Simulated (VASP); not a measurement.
An input for the unnamed code (written as the equivalent of a VASP run, and not itself run):

Unnamed-code input:
```yaml
crystal:
  lattice:
    - [4.6152297, 0.0000000, 0.0000000]
    - [-2.3076149, 3.9969064, 0.0000000]
    - [0.0000000, 0.0000000, 14.5533247]
  atoms:
    - { symbol: Pb, position: [0.6666670, 0.3333330, 0.5000503] }
    - { symbol: Pb, position: [0.3333330, 0.6666670, 0.0000503] }
    - { symbol: I, position: [0.6666670, 0.3333330, 0.8713316] }
    - { symbol: I, position: [0.3333330, 0.6666670, 0.3713316] }
    - { symbol: I, position: [0.0000000, 0.0000000, 0.1286180] }
    - { symbol: I, position: [0.0000000, 0.0000000, 0.6286180] }
kpoints:
  mp_grid: { grid: [5, 5, 2] }
hamiltonian:
  xc: r2scan
  pseudopotentials: { kind: paw }
scf:
  occupations: { method: gaussian, width: 0.05 }
  max_iter: 100
relax:
  max_steps: 60
  f_tol: 0.02
  cell: {}
output: { forces: true, stress: true, eigenvalues: true }
```

Q: Translate this input to VASP (INCAR, KPOINTS, POSCAR, choice of POTCAR).

A: Several could match; the one computed here: 
**POSCAR**
```
PbI2
1.0
  4.6152297235   0.0000000000   0.0000000000
 -2.3076148618   3.9969064336   0.0000000000
  0.0000000000   0.0000000000  14.5533247375
Pb I
2 4
Cart
  2.3076171693   1.3323008122   7.2773950864
 -0.0000023076   2.6646056214   0.0007327177
  2.3076171693   1.3323008122  12.6807723823
 -0.0000023076   2.6646056214   5.4041100135
  0.0000000000   0.0000000000   1.8718196375
  0.0000000000   0.0000000000   9.1484820063
```

INCAR:
```
SYSTEM = PbI2
PREC = Accurate
ENCUT = 400
EDIFF = 1E-6
NELM = 100
ALGO = Normal
LREAL = .FALSE.
LASPH = .TRUE.
ISMEAR = 0
SIGMA = 0.05
METAGGA = R2SCAN
LMIXTAU = .TRUE.
LMAXMIX = 4
LWAVE = .FALSE.
LCHARG = .FALSE.
IBRION = 2
ISIF = 3
NSW = 60
EDIFFG = -0.02
```

### KPOINTS
```
Automatic
0
Gamma
5 5 2
0 0 0
```

POTCAR, in this order: Pb_d I (PBE.64 set). Program: vasp_std.

What does not carry over: each code has its own PAW files, so the cut-off isn't converted (ENCUT is set for VASP's; basis.ecutwfc is left out, and the unnamed code then takes the one that its files recommend); the unnamed code stops its SCF on the density residual and VASP on the energy change (EDIFF).

The structure comes from a computed database's PbI2 entry (P6_3mc); how it stands against other phases isn't given here. It was relaxed first. The start is the result of an earlier pass.
